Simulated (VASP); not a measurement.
# CuS (F-43m) in VASP: notebook

Runs on CuS. Level: PBEsol. Tasks: single point.

Program: VASP 6.6.1. These are calculated values, not measurements. Logs are shortened: lines on timing, memory, paths and dates and some standing lists are left out, and cuts for length are marked.

### 1 The cell of the first run

Symmetry: F-43m, No. 216, cubic system. The conventional cell has a = 5.055 Å, b = 5.055 Å, c = 5.055 Å, α = 90.00°, β = 90.00°, γ = 90.00°. Cu (site symmetry -43m) has 4 S at 2.19 Å within 2.9 Å. S (site symmetry -43m) has 4 Cu at 2.19 Å within 2.9 Å.

### 2 Single point, PBEsol, collinear spin (16.15 Å³/atom)

File INCAR:

```
SYSTEM = CuS
PREC = Accurate
ENCUT = 520
EDIFF = 1E-7
ISMEAR = 0
SIGMA = 0.05
LREAL = .FALSE.
LASPH = .TRUE.
NELM = 150
ALGO = Normal
ISIF = 2
LWAVE = .FALSE.
LCHARG = .TRUE.
ISPIN = 2
MAGMOM = 0.05 0
LORBIT = 11
LMAXMIX = 4
GGA = PS
LELF = .TRUE.
LVHAR = .TRUE.
NBANDS = 20
```

File KPOINTS:

```
regular mesh
0
G
  10 10 10
  0 0 0
```

File POSCAR:

```
CuS
1.0
    0.0000000000      2.5274816778      2.5274816778
    2.5274816778      0.0000000000      2.5274816778
    2.5274816778      2.5274816778      0.0000000000
Cu S
1 1
Direct
    0.0000000000      0.0000000000      0.0000000000
    0.2500000000      0.2500000000      0.2500000000
```

Potentials or basis: VASP PAW PBE potentials, release 64 (Cu, S).

The run is started by

```
$ cat potpaw_PBE.64/Cu/POTCAR potpaw_PBE.64/S/POTCAR > POTCAR
$ mpirun -np 1 vasp_std > vasp.out
```

OUTCAR:

```text
SYSTEM = CuS
   PREC = Accurate
   ENCUT = 520
   EDIFF = 1E-7
   ISMEAR = 0
   LREAL = .FALSE.
   LASPH = .TRUE.
   NELM = 150
   ISIF = 2
   ISPIN = 2
   LORBIT = 11
   GGA = PS

 ion  position               nearest neighbor table
   1  0.000  0.000  0.000-   2 2.19   2 2.19   2 2.19   2 2.19
   2  0.250  0.250  0.250-   1 2.19   1 2.19   1 2.19   1 2.19

  LATTYP: Found a face centered cubic cell.
 ALAT       =     5.0549633556

  Lattice vectors:

 A1 = (   0.0000000000,   2.5274816778,   2.5274816778)
 A2 = (   2.5274816778,   0.0000000000,   2.5274816778)
 A3 = (   2.5274816778,   2.5274816778,   0.0000000000)

Analysis of symmetry for initial positions (statically):
=====================================================================
 Subroutine PRICEL returns:
 Original cell was already a primitive cell.

 Routine SETGRP: Setting up the symmetry group for a
 face centered cubic supercell.

 Subroutine GETGRP returns: Found 24 space group operations
 (whereof 24 operations were pure point group operations)
 out of a pool of 48 trial point group operations.

The static configuration has the point symmetry T_d .

Analysis of symmetry for dynamics (positions and initial velocities):
=====================================================================
 Subroutine PRICEL returns:
 Original cell was already a primitive cell.

 Routine SETGRP: Setting up the symmetry group for a
 face centered cubic supercell.

 Subroutine GETGRP returns: Found 24 space group operations
 (whereof 24 operations were pure point group operations)
 out of a pool of 48 trial point group operations.

The dynamic configuration has the point symmetry T_d .

Analysis of structural, dynamic, and magnetic symmetry:
=====================================================================
 Subroutine PRICEL returns:
 Original cell was already a primitive cell.

 Routine SETGRP: Setting up the symmetry group for a
 face centered cubic supercell.

 Subroutine GETGRP returns: Found 24 space group operations
 (whereof 24 operations were pure point group operations)
 out of a pool of 48 trial point group operations.

The overall configuration has the point symmetry T_d .

 Subroutine INISYM returns: Found 24 space group operations
 (whereof 24 operations are pure point group operations),
 and found     1 'primitive' translations

----------------------------------------------------------------------------------------

                                     Primitive cell

  volume of cell :      32.2919

  direct lattice vectors                    reciprocal lattice vectors
     0.000000000  2.527481678  2.527481678    -0.197825371  0.197825371  0.197825371
     2.527481678  0.000000000  2.527481678     0.197825371 -0.197825371  0.197825371
     2.527481678  2.527481678  0.000000000     0.197825371  0.197825371 -0.197825371

  length of vectors
     3.574398867  3.574398867  3.574398867     0.342643593  0.342643593  0.342643593

  position of ions in fractional coordinates (direct lattice)
     0.000000000  0.000000000  0.000000000
     0.250000000  0.250000000  0.250000000

  ion indices of the primitive-cell ions
   primitive index   ion index
                 1           1
                 2           2

----------------------------------------------------------------------------------------

 KPOINTS: regular mesh

Automatic generation of k-mesh.
 Grid dimensions read from file:
 generate k-points for:   10   10   10

 Generating k-lattice:

  Cartesian coordinates                     Fractional coordinates (reciprocal lattice)
    -0.019782537  0.019782537  0.019782537     0.100000000  0.000000000  0.000000000
     0.019782537 -0.019782537  0.019782537     0.000000000  0.100000000  0.000000000
     0.019782537  0.019782537 -0.019782537     0.000000000  0.000000000  0.100000000

  Length of vectors
     0.034264359  0.034264359  0.034264359

  Shift w.r.t. Gamma in fractional coordinates (k-lattice)
     0.000000000  0.000000000  0.000000000

 Subroutine IBZKPT returns following result:
 ===========================================

 Found     47 irreducible k-points:

 Following reciprocal coordinates:
            Coordinates               Weight
  0.000000  0.000000  0.000000      1.000000
  0.100000  0.000000  0.000000      8.000000
  0.200000  0.000000  0.000000      8.000000
  0.300000  0.000000  0.000000      8.000000
  0.400000  0.000000  0.000000      8.000000
  0.500000  0.000000  0.000000      4.000000
[... 16 lines left out ...]
  0.300000  0.300000  0.000000      6.000000
  0.400000  0.300000  0.000000     24.000000
 [... further k-points ...]
   k-points           NKPTS =     47   k-points in BZ     NKDIM =     47   number of bands    NBANDS=     20
   number of dos      NEDOS =    301   number of ions     NIONS =      2
   total plane-waves  NPLWV =  21952
   dimension x,y,z NGX =    28 NGY =   28 NGZ =   28
   dimension x,y,z NGXF=    56 NGYF=   56 NGZF=   56
[... 105 lines left out ...]
     19      24.2270      0.00000
     20      28.5318      0.00000

 k-point     4 :       0.3000    0.0000    0.0000
  band No.  band energies     occupation
      1      -8.3442      1.00000
      2      -0.2548      1.00000
      3       0.7570      1.00000
      4       0.7570      1.00000
      5       2.3186      1.00000
      6       2.3186      1.00000
[... 429 lines left out ...]
 k-point    23 :       0.3000    0.3000    0.0000
  band No.  band energies     occupation
      1      -8.0878      1.00000
      2      -0.3788      1.00000
      3       0.9196      1.00000
      4       0.9196      1.00000
      5       2.0811      1.00000
      6       2.4596      1.00000
[... 12 lines left out ...]
     19      25.7772      0.00000
     20      26.6932      0.00000

 k-point    24 :       0.4000    0.3000    0.0000
  band No.  band energies     occupation
      1      -7.8040      1.00000
      2      -0.5613      1.00000
      3       0.9568      1.00000
      4       1.0146      1.00000
      5       2.1160      1.00000
      6       2.4809      1.00000
[... 12 lines left out ...]
     19      26.8483      0.00000
     20      26.9238      0.00000

 [... further k-points ...]

 spin component 2

 k-point     1 :       0.0000    0.0000    0.0000
  band No.  band energies     occupation
      1      -9.1075      1.00000
      2       0.5964      1.00000
      3       0.5964      1.00000
      4       0.5964      1.00000
      5       2.3123      1.00000
      6       2.3123      1.00000
[... 12 lines left out ...]
     19      21.1766      0.00000
     20      25.0359      0.00000

 k-point     2 :       0.1000    0.0000    0.0000
  band No.  band energies     occupation
      1      -9.0080      1.00000
      2       0.4863      1.00000
      3       0.6223      1.00000
      4       0.6223      1.00000
      5       2.3052      1.00000
      6       2.3052      1.00000
[... 12 lines left out ...]
     19      22.1720      0.00000
     20      26.1781      0.00000

 k-point     3 :       0.2000    0.0000    0.0000
  band No.  band energies     occupation
      1      -8.7303      1.00000
      2       0.1805      1.00000
      3       0.6867      1.00000
      4       0.6867      1.00000
      5       2.2982      1.00000
      6       2.2982      1.00000
[... 12 lines left out ...]
     19      24.2270      0.00000
     20      28.5317      0.00000

 k-point     4 :       0.3000    0.0000    0.0000
  band No.  band energies     occupation
      1      -8.3442      1.00000
      2      -0.2548      1.00000
      3       0.7570      1.00000
      4       0.7570      1.00000
      5       2.3186      1.00000
      6       2.3186      1.00000
[... 429 lines left out ...]
 k-point    23 :       0.3000    0.3000    0.0000
  band No.  band energies     occupation
      1      -8.0878      1.00000
      2      -0.3788      1.00000
      3       0.9196      1.00000
      4       0.9196      1.00000
      5       2.0811      1.00000
      6       2.4596      1.00000
[... 12 lines left out ...]
     19      25.7771      0.00000
     20      26.6932      0.00000

 k-point    24 :       0.4000    0.3000    0.0000
  band No.  band energies     occupation
      1      -7.8040      1.00000
      2      -0.5613      1.00000
      3       0.9569      1.00000
      4       1.0146      1.00000
      5       2.1161      1.00000
      6       2.4809      1.00000
[... 12 lines left out ...]
     19      26.8483      0.00000
     20      26.9237      0.00000

 [... further k-points ...]

------------------------ aborting loop because EDIFF is reached ----------------------------------------

  FORCE on cell =-STRESS in cart. coord.  units (eV):
  Direction    XX          YY          ZZ          XY          YZ          ZX
  --------------------------------------------------------------------------------------
  -------------------------------------------------------------------------------------
  Total        0.9334272      0.9334272      0.9334272     -0.0000000     -0.0000000     -0.0000000
  in kB       46.3123704     46.3123704     46.3123704     -0.0000000     -0.0000000     -0.0000000
  external PRESSURE =      46.3123704 kB  Pullay stress =       0.0000000 kB

 VOLUME and BASIS-vectors are now :
 -----------------------------------------------------------------------------
  energy-cutoff  :      520.00
  volume of cell :       32.29
      direct lattice vectors                 reciprocal lattice vectors
     0.000000000  2.527481678  2.527481678    -0.197825371  0.197825371  0.197825371
     2.527481678  0.000000000  2.527481678     0.197825371 -0.197825371  0.197825371
     2.527481678  2.527481678  0.000000000     0.197825371  0.197825371 -0.197825371

 POSITION                                       TOTAL-FORCE (eV/Angst)
 -----------------------------------------------------------------------------------
      0.00000      0.00000      0.00000        -0.000000     -0.000000     -0.000000
      1.26374      1.26374      1.26374         0.000000      0.000000      0.000000
 -----------------------------------------------------------------------------------
    total drift:                                0.000002      0.000002      0.000002

  FREE ENERGIE OF THE ION-ELECTRON SYSTEM (eV)
  ---------------------------------------------------
  free  energy   TOTEN  =        -9.0957311417 eV

  energy  without entropy=       -9.0944348785  energy(sigma->0) =       -9.09508301

 total charge

# of ion       s       p       d       tot
------------------------------------------
    1        0.472   0.515   9.140  10.127
    2        1.326   2.361   0.000   3.687
--------------------------------------------------
tot          1.797   2.876   9.140  13.814

 magnetization (x)

# of ion       s       p       d       tot
------------------------------------------
    1        0.000   0.000   0.000   0.000
    2       -0.000   0.000   0.000   0.000
--------------------------------------------------
tot          0.000   0.000   0.000   0.000
```

Run time: 29 s. Hardware: 1 thread of Intel Xeon 8481C, shared host; peak memory 0.2 GiB.

Results:

| Item | Value |
| --- | --- |
| Free energy | -9.0957 eV |
| Pressure | 4.6 GPa |
| Net moment | 0.00 μB per cell |
| Valence electrons inside the program's atomic spheres | Cu 10.13; S 3.69 |

Levels at points of the mesh, in eV from the Fermi level:
Spin up:
```tsv
k point	band 7	band 8	band 9	band 10	band 11	band 12
(0.00, 0.00, 0.00)	1.45	1.45	1.45	3.80	7.27	7.27
(0.50, 0.00, 0.00)	-2.63	0.17	0.17	4.79	7.81	7.81
(0.50, 0.50, 0.00)	-2.39	-1.65	-1.65	4.07	5.25	13.12
```
Spin down:
```tsv
k point	band 6	band 7	band 8	band 9	band 10	band 11	band 12	band 13
(0.00, 0.00, 0.00)	-2.87	1.45	1.45	1.45	3.80	7.27	7.27	7.27
(0.50, 0.00, 0.00)	-2.79	-2.63	0.17	0.17	4.79	7.81	7.81	10.05
(0.50, 0.50, 0.00)	-2.64	-2.39	-1.65	-1.65	4.07	5.25	13.12	14.30
```

Caveat: the cell stands under pressure; the PAW data sets were made with another functional, which shifts forces and pressure a little. With open d or f shells a metallic result of PBEsol can be an artefact of self-interaction; +U or a hybrid may open a gap.

### 3 Single point, PBEsol, collinear spin (16.48 Å³/atom)

This run uses another cell than the first one, of 16.48 Å³/atom.

File INCAR:

```
SYSTEM = CuS
PREC     = Accurate       ! precision mode
ENCUT    = 520            ! plane-wave cutoff, eV
EDIFF    = 1E-6           ! SCF threshold, eV
ISMEAR   = 0              ! smearing method
SIGMA    = 0.05           ! smearing width, eV
LREAL    = .False.        ! projectors in reciprocal space
LASPH    = .True.         ! aspherical terms in the spheres
NELM     = 150            ! most SCF steps
ALGO     = Normal         ! electronic algorithm
ISIF     = 2              ! what is computed and relaxed
LWAVE    = .False.        ! write WAVECAR
LCHARG   = .False.        ! write CHGCAR
ISPIN    = 2              ! spin polarisation
MAGMOM   = 0.05 0         ! initial moments
LORBIT   = 11             ! projections on sites
LMAXMIX  = 4              ! l up to which the mixer works
GGA      = PS             ! functional
NBANDS   = 20             ! bands
```

File KPOINTS:

```
regular mesh
0
Gamma
  10 10 10
  0 0 0
```

File POSCAR:

```
CuS
1.0
    0.0000000000      2.5449131367      2.5449131367
    2.5449131367      0.0000000000      2.5449131367
    2.5449131367      2.5449131367      0.0000000000
Cu S
1 1
Direct
    0.0000000000      0.0000000000      0.0000000000
    0.2500000000      0.2500000000      0.2500000000
```

Potentials or basis: VASP PAW PBE potentials, release 64 (Cu, S).

The run is started by

```
$ cat potpaw_PBE.64/Cu/POTCAR potpaw_PBE.64/S/POTCAR > POTCAR
$ mpirun -np 1 vasp_std > vasp.out
```

Run time: 25 s. Hardware: 1 thread of Intel Xeon 8481C, shared host; peak memory 0.2 GiB.

It converged, with:

```yaml
Free_energy: -9.1109 eV
Pressure: 2.3 GPa
Net_moment: 0.00 μB per cell
Valence_electrons_inside_the_program's_atomic_spheres: Cu 10.09; S 3.68
```

Levels at points of the mesh, in eV from the Fermi level:
Spin up:
| k point | band 5 | band 6 | band 7 | band 8 | band 9 | band 10 | band 11 | band 12 | band 13 | band 14 |
| --- | --- | --- | --- | --- | --- | --- | --- | --- | --- | --- |
| (0.00, 0.00, 0.00) | -2.79 | -2.79 | 1.40 | 1.40 | 1.40 | 3.69 | 7.27 | 7.27 | 7.27 | 12.80 |
| (0.50, 0.00, 0.00) | -2.71 | -2.71 | -2.56 | 0.17 | 0.17 | 4.74 | 7.80 | 7.80 | 9.96 | 13.96 |
| (0.50, 0.50, 0.00) | -2.83 | -2.57 | -2.33 | -1.61 | -1.61 | 4.07 | 5.24 | 12.90 | 14.14 | 14.14 |
Spin down:
```
           k point  band 5  band 6  band 7  band 8  band 9  band 10  band 11  band 12  band 13  band 14
(0.00, 0.00, 0.00)   -2.79   -2.79    1.40    1.40    1.40     3.69     7.27     7.27     7.27    12.80
(0.50, 0.00, 0.00)   -2.71   -2.71   -2.56    0.17    0.17     4.73     7.80     7.80     9.96    13.96
(0.50, 0.50, 0.00)   -2.83   -2.57   -2.33   -1.61   -1.61     4.07     5.24    12.90    14.14    14.14
```

Caveat: the PAW data sets were made with another functional, which shifts forces and pressure a little. With open d or f shells a metallic result of PBEsol can be an artefact of self-interaction; +U or a hybrid may open a gap.

### 4 Single point, PBEsol, collinear spin (16.75 Å³/atom)

This run uses another cell than the first one, of 16.75 Å³/atom.

File INCAR:

```
SYSTEM = CuS
PREC     = Accurate       ! precision mode
ENCUT    = 520            ! plane-wave cutoff, eV
EDIFF    = 1E-6           ! SCF threshold, eV
ISMEAR   = 0              ! smearing method
SIGMA    = 0.05           ! smearing width, eV
LREAL    = .FALSE.        ! projectors in reciprocal space
LASPH    = .TRUE.         ! aspherical terms in the spheres
NELM     = 150            ! most SCF steps
ALGO     = Normal         ! electronic algorithm
ISIF     = 2              ! what is computed and relaxed
LWAVE    = .FALSE.        ! write WAVECAR
LCHARG   = .TRUE.         ! write CHGCAR
ISPIN    = 2              ! spin polarisation
MAGMOM   = 0.05 0         ! initial moments
LORBIT   = 11             ! projections on sites
LMAXMIX  = 4              ! l up to which the mixer works
GGA      = PS             ! functional
LELF     = .TRUE.         ! ELF
LVHAR    = .TRUE.       
NBANDS   = 20             ! bands
```

File KPOINTS:

```
Automatic mesh
0
G
  10 10 10
  0 0 0
```

File POSCAR:

```
CuS
1.0
    0.0000000000      2.5587121776      2.5587121776
    2.5587121776      0.0000000000      2.5587121776
    2.5587121776      2.5587121776      0.0000000000
Cu S
1 1
Direct
    0.0000000000      0.0000000000      0.0000000000
    0.2500000000      0.2500000000      0.2500000000
```

The run is started by

```
$ cat potpaw_PBE.64/Cu/POTCAR potpaw_PBE.64/S/POTCAR > POTCAR
$ mpirun -np 1 vasp_std > vasp.out
```

It took 26 s on 1 thread of Intel Xeon 8481C, shared host; peak memory 0.2 GiB.

The run converged. Its results:

| Property | Result |
| --- | --- |
| Free energy | -9.1163 eV |
| Pressure | 0.6 GPa |
| Net moment | 0.00 μB per cell |
| Valence electrons inside the program's atomic spheres | Cu 10.07; S 3.67 |

Levels at points of the mesh, in eV from the Fermi level:
Spin up:
```csv
k point,band 6,band 7,band 8,band 9,band 10,band 11,band 12,band 13
"(0.00, 0.00, 0.00)",-2.73,1.37,1.37,1.37,3.60,7.27,7.27,7.27
"(0.50, 0.00, 0.00)",-2.65,-2.50,0.16,0.16,4.69,7.80,7.80,9.88
"(0.50, 0.50, 0.00)",-2.52,-2.29,-1.57,-1.57,4.08,5.24,12.73,14.01
```
Spin down:
```
           k point  band 7  band 8  band 9  band 10  band 11  band 12
(0.00, 0.00, 0.00)    1.37    1.37    1.37     3.60     7.27     7.27
(0.50, 0.00, 0.00)   -2.50    0.16    0.16     4.69     7.80     7.80
(0.50, 0.50, 0.00)   -2.29   -1.57   -1.57     4.08     5.24    12.73
```

Caveat: the PAW data sets were made with another functional, which shifts forces and pressure a little. With open d or f shells a metallic result of PBEsol can be an artefact of self-interaction; +U or a hybrid may open a gap.

### 5 Summary

| cell | gap on the mesh (eV) | pressure (GPa) | moment (μB) |
| --- | --- | --- | --- |
| a = 3.574 Å, angles 60.0°, 2 atoms | none | 4.6 | 0.00 |
| a = 3.599 Å, angles 60.0°, 2 atoms | none | 2.3 | 0.00 |
| a = 3.619 Å, angles 60.0°, 2 atoms | none | 0.6 | 0.00 |

Alike in all rows: task single point; level PBEsol; potentials or basis VASP PAW PBE potentials, release 64 (Cu, S); spin collinear; k mesh 10 × 10 × 10; cutoff (eV) 520; smearing gaussian 0.05 eV.

Caveats: the PAW data sets were made with another functional, which shifts forces and pressure a little; the cell stands under pressure (at least some runs).

Absolute energies hang on the potentials; compare differences alone.
